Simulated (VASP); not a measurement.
OSZICAR of a VASP run on SnS2 (atoms displaced from the space group 164 structure):

OSZICAR:
```
       N       E                     dE             d eps       ncg     rms          rms(c)
DAV:   1     0.183275381770E+03    0.18328E+03   -0.11148E+04  2603   0.153E+03
DAV:   2     0.532957028444E+01   -0.17795E+03   -0.17466E+03  2893   0.365E+02
DAV:   3    -0.131180184712E+02   -0.18448E+02   -0.18106E+02  3312   0.116E+02
DAV:   4    -0.136574040959E+02   -0.53939E+00   -0.53895E+00  3293   0.211E+01
DAV:   5    -0.136725566344E+02   -0.15153E-01   -0.15151E-01  4095   0.340E+00    0.818E+00
DAV:   6    -0.131822311046E+02    0.49033E+00   -0.12640E+00  3873   0.124E+01    0.601E+00
DAV:   7    -0.131613897016E+02    0.20841E-01   -0.27295E-01  3417   0.356E+00    0.207E+00
DAV:   8    -0.131614455299E+02   -0.55828E-04   -0.24598E-02  3401   0.164E+00    0.622E-01
DAV:   9    -0.131619571768E+02   -0.51165E-03   -0.24408E-03  3323   0.409E-01    0.142E-01
DAV:  10    -0.131619648951E+02   -0.77183E-05   -0.31436E-04  3916   0.145E-01    0.722E-02
DAV:  11    -0.131620263227E+02   -0.61428E-04   -0.90424E-05  3010   0.617E-02    0.242E-02
DAV:  12    -0.131620259371E+02    0.38553E-06   -0.38548E-06  3468   0.158E-02
   1 F= -.13162026E+02 E0= -.13162026E+02  d E =-.381922E-14
```

Which electronic solver shows in the log?

It is blocked Davidson (ALGO = Normal, or the opening steps of other solvers). The INCAR had ALGO = Normal.

Can the final energy be trusted as converged?

Self-consistency was reached. It stopped with EDIFF = 1E-6, NELM = 100 (PBE GGA, plane waves, VASP's PBE PAW potentials (set 64)).

The compound is SnS2 in the 1T layered structure. The cell was not relaxed at this level, atoms are displaced from their ideal sites.
